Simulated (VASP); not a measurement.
# Mg₆NiSi: molecular dynamics with a thermostat

Mg₆NiSi, Amm2 (no. 38), 8 atoms in the cell. PBE, molecular dynamics; PAW potentials Ni, Si, Mg (PBE set).

Ensemble: Nose-Hoover chain; Target temperature (K): 600.

## Input

INCAR:
```
SYSTEM = Mg6SiNi
GGA      = PE             ! functional
PREC     = Normal         ! precision mode
ENCUT    = 270            ! plane-wave cutoff, eV
EDIFF    = 1E-6           ! SCF threshold, eV
NELMIN   = 4            
NELM     = 60             ! most SCF steps
ALGO     = Fast           ! electronic algorithm
LREAL    = Auto         
LASPH    = .True.         ! aspherical terms in the spheres
ISMEAR   = -1             ! smearing method
SIGMA    = 0.05           ! smearing width, eV
ISYM     = 0            
LWAVE    = .False.        ! write WAVECAR
LCHARG   = .False.        ! write CHGCAR
ISPIN    = 2              ! spin polarisation
MAGMOM   = 1 0 0 0 0 0 0 0 ! initial moments
IBRION   = 0              ! ionic algorithm
NSW      = 60             ! ionic steps
POTIM    = 2.0            ! step
TEBEG    = 600          
ISIF     = 2              ! what is computed and relaxed
RANDOM_SEED= 78705 0 0    
MDALGO   = 4            
NHC_NCHAINS= 3            
NHC_PERIOD= 30           
KPAR     = 2             
```

KPOINTS:
```
k-points
0
Gamma
  3 2 2
```

POSCAR:
```
Mg6SiNi
1.0
    4.6701100000      0.0000000000      0.0000000000
    0.0000000000      3.0672875000      5.2321035000
    0.0000000000     -3.0672875000      5.2321035000
Ni Si Mg
1 1 6
Direct
    0.0000000000      0.8166250000      0.8166250000
    0.5000000000      0.6783400000      0.6783400000
    0.5000000000      0.1673080000      0.1673080000
    0.5000000000      0.6727330000      0.1441070000
    0.5000000000      0.1441070000      0.6727330000
    0.0000000000      0.3368880000      0.3368880000
    0.0000000000      0.8333260000      0.3506740000
    0.0000000000      0.3506740000      0.8333260000
```

Commands:
```
cat potpaw_PBE.64/Ni/POTCAR potpaw_PBE.64/Si/POTCAR potpaw_PBE.64/Mg/POTCAR > POTCAR
mpirun -np 2 vasp_std > vasp.out
```

## Result

- Mean temperature (K): 362
- Spread of the conserved energy (meV/atom): 0.09
- Rise of the mean potential energy above the start (meV/atom): 40.8
- Electronic steps per ionic step after the first: 4.1

Course of the run:

| Time (fs) | Temperature (K) | Potential energy less the first (meV/atom) | Conserved energy less the first (meV/atom) |
|---|---|---|---|
| 2 | 598 | 0.0 | 0.00 |
| 12 | 509 | 10.2 | 0.04 |
| 20 | 386 | 24.4 | 0.07 |
| 30 | 268 | 38.7 | 0.08 |
| 38 | 238 | 43.5 | 0.06 |
| 48 | 250 | 44.6 | 0.04 |
| 56 | 258 | 46.8 | 0.04 |
| 66 | 242 | 53.3 | 0.06 |
| 74 | 232 | 58.3 | 0.08 |
| 84 | 266 | 59.3 | 0.08 |
| 92 | 335 | 55.5 | 0.08 |
| 102 | 448 | 47.8 | 0.09 |
| 110 | 551 | 40.2 | 0.08 |
| 120 | 672 | 31.0 | 0.08 |

REPORT:
```
MDALGO =   4
           NHC_NCHAINS =   3
            NHC_PERIOD =    30
            NHC_NRESPA =    1
                NHC_NS =  1
               SCALING =       0
                 CNEXP =     9.000   14.000
           RANDOM_SEED =             78705                0                0

   original number of atomic DOF:         21
   number of independent constraints:      0
   number of active DOF:                  21

========================================
         MD step No.       1
========================================

  Atomic velocities initialized by STEP_tb

  >Nose-Hoover_chains
                       xs       vs(fs^-1)
   nhc_s>  -0.44099575E-06  -0.88190001E-06
   nhc_s>  -0.13889371E-03  -0.27779706E-03
   nhc_s>  -0.13888889E-03  -0.27773919E-03

  >Energies
                    E_tot             E_pot             E_kin               EPS                ES
   e_b>   -0.19128307E+02   -0.19669479E+02    0.54117205E+00    0.14362832E-04   -0.14841388E-04

  >Temperature
               T_sim     T_inst
   tmprt>    600.000    598.095

           RANDOM_SEED =             78705               48                0

[... steps left out ...]

========================================
         MD step No.      60
========================================

  >Nose-Hoover_chains
                       xs       vs(fs^-1)
   nhc_s>  -0.57033411E+00  -0.27973990E-02
   nhc_s>   0.15364232E+01   0.24557294E-01
   nhc_s>  -0.50477029E-01   0.40969986E-01

  >Energies
                    E_tot             E_pot             E_kin               EPS                ES
   e_b>   -0.19127674E+02   -0.19421316E+02    0.60843818E+00    0.22763768E+00   -0.54243358E+00

  >Temperature
               T_sim     T_inst
   tmprt>    600.000    672.437

           RANDOM_SEED =             78705               48                0
```

OSZICAR:
```
N       E                     dE             d eps       ncg     rms          rms(c)
DAV:   1     0.481834856607E+02    0.48183E+02   -0.60955E+03   608   0.647E+02
DAV:   2    -0.175466124586E+02   -0.65730E+02   -0.62743E+02   632   0.143E+02
DAV:   3    -0.207518114540E+02   -0.32052E+01   -0.31423E+01   850   0.319E+01
DAV:   4    -0.208028509334E+02   -0.51039E-01   -0.50946E-01   742   0.392E+00
DAV:   5    -0.208039699854E+02   -0.11191E-02   -0.11187E-02   799   0.629E-01    0.123E+01
RMM:   6    -0.283305497084E+02   -0.75266E+01   -0.59116E+01   625   0.624E+01    0.275E+01
RMM:   7    -0.207455042442E+02    0.75850E+01   -0.15960E+01   608   0.387E+01    0.822E+00
RMM:   8    -0.196621847420E+02    0.10833E+01   -0.29523E+00   608   0.118E+01    0.206E+00
RMM:   9    -0.196697482960E+02   -0.75636E-02   -0.87513E-01   608   0.376E+00    0.794E-01
RMM:  10    -0.196711536950E+02   -0.14054E-02   -0.85326E-02   621   0.193E+00    0.644E-01
RMM:  11    -0.196744829448E+02   -0.33292E-02   -0.40363E-02   608   0.179E+00    0.854E-01
RMM:  12    -0.196691483907E+02    0.53346E-02   -0.12149E-02   615   0.922E-01    0.166E-01
[... left out ...]
     58 T=   627. E= -.19124030E+02 F= -.19394216E+02 E0= -.19391480E+02  EK= 0.57086E+00 SP= -.54E+00 SK= 0.24E+00 mag=     -0.000
     59 T=   651. E= -.19124195E+02 F= -.19408487E+02 E0= -.19405468E+02  EK= 0.59215E+00 SP= -.54E+00 SK= 0.24E+00 mag=      0.000
[... last step whole ...]
       N       E                     dE             d eps       ncg     rms          rms(c)
DAV:   1    -0.194213141025E+02   -0.12828E-01   -0.71067E-03   814   0.703E-01    0.296E-03
RMM:   2    -0.194213155669E+02   -0.14644E-05   -0.23621E-05   608   0.305E-02    0.315E-03
RMM:   3    -0.194213157515E+02   -0.18457E-06   -0.23365E-06   382   0.121E-02    0.317E-03
RMM:   4    -0.194213157830E+02   -0.31560E-07   -0.62937E-07   350   0.707E-03
     60 T=   672. E= -.19124321E+02 F= -.19421316E+02 E0= -.19417984E+02  EK= 0.61179E+00 SP= -.54E+00 SK= 0.23E+00 mag=     -0.000
```

Limits: 120 fs of 8 atoms are too short for converged averages; the cell is only 4.7 Å across, so each atom moves in step with near copies of itself.

VASP 6.6.1 took 190 s on 2 cores (Intel Xeon 6975P-C (Granite Rapids)), a shared host.
